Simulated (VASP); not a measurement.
VASP runs on BaZn$_{2}$Ge$_{2}$ (space group I4/mmm) share one base input (LDA (Ceperley-Alder, Perdew-Zunger), plane waves, VASP's LDA PAW potentials (set 64)) and change the settings named in each case.

File POSCAR:
```
Ba(ZnGe)2
1
   -2.2737200000     2.2737200000     5.2527400000
    2.2737200000    -2.2737200000     5.2527400000
    2.2737200000     2.2737200000    -5.2527400000
Ba Zn Ge
1 2 2
Direct
  0.0000000000   0.0000000000   0.0000000000
  0.7500000000   0.2500000000   0.5000000000
  0.2500000000   0.7500000000   0.5000000000
  0.3762000000   0.3762000000   0.0000000000
  0.6238000000   0.6238000000   0.0000000000
```

### INCAR
```
LCHARG=.FALSE.
PREC=Accurate
LWAVE=.FALSE.
EDIFF=1E-6   ! SCF stop (eV)
ALGO=Normal   ! blocked Davidson
LASPH=.TRUE.   ! aspherical one-centre terms
SYSTEM=Ba(ZnGe)2
ISIF=2   ! forces and stress, cell fixed
NELM=100   ! most electronic steps
LREAL=.FALSE.   ! projection in real space or not
ISMEAR=-1
ENCUT=300
LMAXMIX=4   ! l cut-off of mixed one-centre charges
SIGMA=0.05   ! width (eV)
```

### KPOINTS
```
Automatic mesh
0
Gamma
6 6 6
0 0 0
```

POTCAR, in this order: Ba_sv Zn Ge_d (LDA.64 set). Program: vasp_std.

| change | E (eV/atom) | P (GPa) | −TS (eV) |
|---|---|---|---|
| base run | -3.6843 | -4.32 | -0.0106 |
| GGA = PS, POTCAR Ba_sv Zn Ge_d (PBE.64 set) | -3.4409 | -2.31 | -0.0104 |
| GGA_COMPAT = .FALSE., LNONCOLLINEAR = .TRUE., LSORBIT = .TRUE., MAGMOM = 0.0 0.0 0.0 0.0 0.0 0.0 0.0 0.0 0.0 0.0 0.0 0.0 0.0 0.0 0.0, program vasp_ncl | -3.7316 | -4.29 | -0.0101 |
| KPOINTS 1×1×1 Γ-centred mesh | … | … | … |

Problem. Complete the blanks.

Solution. 
- KPOINTS 1×1×1 Γ-centred mesh, E (eV/atom): -2.5444
- KPOINTS 1×1×1 Γ-centred mesh, P (GPa): -0.22
- KPOINTS 1×1×1 Γ-centred mesh, −TS (eV): -0.2320

Energies of different potentials or functionals have different zeros. At this cut-off the stress carries a Pulay error, which pulls relaxed volumes low.

The structure comes from a computed database's BaZn2Ge2 entry (I4/mmm); how it stands against other phases isn't given here. The cell was not relaxed at this level.
